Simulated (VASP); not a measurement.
Level of theory: PBE GGA, VASP's PBE PAW potentials (set 64) (plane waves; VASP).

A VASP calculation is set up with these files.

POSCAR:
```
Pd(111) slab
1
    2.7882083655     0.0000000000     0.0000000000
   -1.3941046896     2.4146598363     0.0000000000
    0.0000000000     0.0000000000    31.1407835875
Pd
7
Direct
  0.0000000000   0.0000000000   0.2805818639
  0.6666670000   0.3333330000   0.3539643567
  0.3333330000   0.6666670000   0.4268889108
  0.0000000000   0.0000000000   0.5000000000
  0.6666670000   0.3333330000   0.5731110892
  0.3333330000   0.6666670000   0.6460356433
  0.0000000000   1.0000000000   0.7194181361
```

File KPOINTS:
```
Automatic mesh
0
Gamma
11 11 1
0 0 0
```

**INCAR**
```
ALGO=Normal
DIPOL=0.5 0.5 0.5
EDIFF=1E-6
ENCUT=400
GGA=PE
IDIPOL=3
ISMEAR=1
LASPH=T
LCHARG=F
LDIPOL=T
LMAXMIX=4
LORBIT=11
LREAL=F
LVHAR=T
LWAVE=F
NELM=100
NELMIN=4
PREC=Normal
SIGMA=0.1
SYSTEM=Pd(111) slab
```

POTCAR, in this order: Pd (PBE.64 set). Program: vasp_std. Read from the step before: WAVECAR.

Output

**OUTCAR**
```
 ion  position               nearest neighbor table
   1  0.000  0.000  0.281-   2 2.80   2 2.80   2 2.80
   2  0.667  0.333  0.354-   3 2.78   3 2.78   3 2.78   1 2.80   1 2.80   1 2.80
   3  0.333  0.667  0.427-   2 2.78   2 2.78   2 2.78   4 2.79   4 2.79   4 2.79
   4  0.000  0.000  0.500-   3 2.79   5 2.79   5 2.79   3 2.79   5 2.79   3 2.79
   5  0.667  0.333  0.573-   6 2.78   6 2.78   6 2.78   4 2.79   4 2.79   4 2.79
   6  0.333  0.667  0.646-   5 2.78   5 2.78   5 2.78   7 2.80   7 2.80   7 2.80
   7  0.000  0.000  0.719-   6 2.80   6 2.80   6 2.80
  LATTYP: Found a hexagonal cell.
 ALAT       =     2.7882083655
 C/A-ratio  =    11.1687433310
 Subroutine PRICEL returns:
 Original cell was already a primitive cell.
 Subroutine GETGRP returns: Found 12 space group operations
The static configuration has the point symmetry D_3d.
The dynamic configuration has the point symmetry D_3d.
 Subroutine INISYM returns: Found 12 space group operations
 Subroutine IBZKPT returns following result:
 Found     16 irreducible k-points:

 Following reciprocal coordinates:
            Coordinates               Weight
  0.000000  0.000000  0.000000      1.000000
  0.090909  0.000000  0.000000      6.000000
  0.181818  0.000000  0.000000      6.000000
...
```

File OSZICAR:
```
       N       E                     dE             d eps       ncg     rms          rms(c)
DAV:   1    -0.353681746392E+02   -0.35368E+02   -0.53845E-02  1874   0.111E+00    0.140E+00
DAV:   2    -0.373915361025E+02   -0.20234E+01   -0.10725E+01  1874   0.208E+01    0.108E+01
DAV:   3    -0.355039319851E+02    0.18876E+01   -0.31803E+00  1890   0.149E+01    0.440E+00
DAV:   4    -0.353726702187E+02    0.13126E+00   -0.28259E-01  1498   0.389E+00    0.168E+00
DAV:   5    -0.353594738800E+02    0.13196E-01   -0.32064E-02  1484   0.122E+00    0.813E-01
DAV:   6    -0.353559984842E+02    0.34754E-02   -0.16581E-02  1494   0.670E-01    0.116E-01
DAV:   7    -0.353560784019E+02   -0.79918E-04   -0.41789E-04  1388   0.134E-01    0.925E-02
DAV:   8    -0.353560728971E+02    0.55049E-05   -0.34666E-05  1760   0.367E-02    0.756E-02
DAV:   9    -0.353560573411E+02    0.15556E-04   -0.33708E-05  1470   0.317E-02    0.451E-02
DAV:  10    -0.353560511216E+02    0.62196E-05   -0.93640E-05  1330   0.458E-02    0.171E-02
DAV:  11    -0.353560511810E+02   -0.59439E-07   -0.18833E-05   914   0.230E-02    0.983E-03
DAV:  12    -0.353560510411E+02    0.13994E-06   -0.69872E-07   704   0.444E-03
   1 F= -.35356051E+02 E0= -.35354398E+02  d E =-.495840E-02
```

### OUTCAR
```
------------------------ aborting loop because EDIFF is reached ----------------------------------------
  FORCE on cell =-STRESS in cart. coord.  units (eV):
  Direction    XX          YY          ZZ          XY          YZ          ZX
  --------------------------------------------------------------------------------------
  Total       -2.5871470     -2.5871482     -0.4925596      0.0000005      0.0000000      0.0000000
  in kB      -19.7706511    -19.7706603     -3.7640782      0.0000041      0.0000000      0.0000000
  external PRESSURE =     -14.4351298 kB  Pullay stress =       0.0000000 kB
  volume of cell :      209.66
      direct lattice vectors                 reciprocal lattice vectors
     2.788208366  0.000000000  0.000000000     0.358653253  0.207068579  0.000000000
    -1.394104690  2.414659836  0.000000000     0.000000000  0.414137008  0.000000000
     0.000000000  0.000000000 31.140783587     0.000000000  0.000000000  0.032112230
 POSITION                                       TOTAL-FORCE (eV/Angst)
 -----------------------------------------------------------------------------------
      0.00000      0.00000      8.73754         0.000000      0.000000     -0.012846
      1.39411      0.80489     11.02273        -0.000000      0.000000      0.025243
     -0.00000      1.60977     13.29366         0.000000      0.000000      0.023463
      0.00000      0.00000     15.57039         0.000000      0.000000     -0.000000
      1.39411      0.80489     17.84713        -0.000000      0.000000     -0.023463
     -0.00000      1.60977     20.11806         0.000000     -0.000000     -0.025243
      0.00000      0.00000     22.40324         0.000000      0.000000      0.012846
 -----------------------------------------------------------------------------------
    total drift:                                0.000000      0.000000      0.000000
  FREE ENERGIE OF THE ION-ELECTRON SYSTEM (eV)
  ---------------------------------------------------
  free  energy   TOTEN  =       -35.3560510411 eV

  energy  without entropy=      -35.3510926450  energy(sigma->0) =      -35.35439824

 total charge

# of ion       s       p       d       tot
------------------------------------------
    1        0.446   0.317   8.492   9.255
    2        0.461   0.434   8.456   9.350
    3        0.468   0.438   8.458   9.365
    4        0.469   0.437   8.459   9.366
    5        0.468   0.438   8.458   9.365
    6        0.461   0.434   8.456   9.350
    7        0.446   0.317   8.492   9.255
--------------------------------------------------
tot          3.218   2.815  59.271  65.305
```
(Selected blocks of OUTCAR.)

The cell is a thin slab with vacuum, built from Pd (fcc): (111) face.
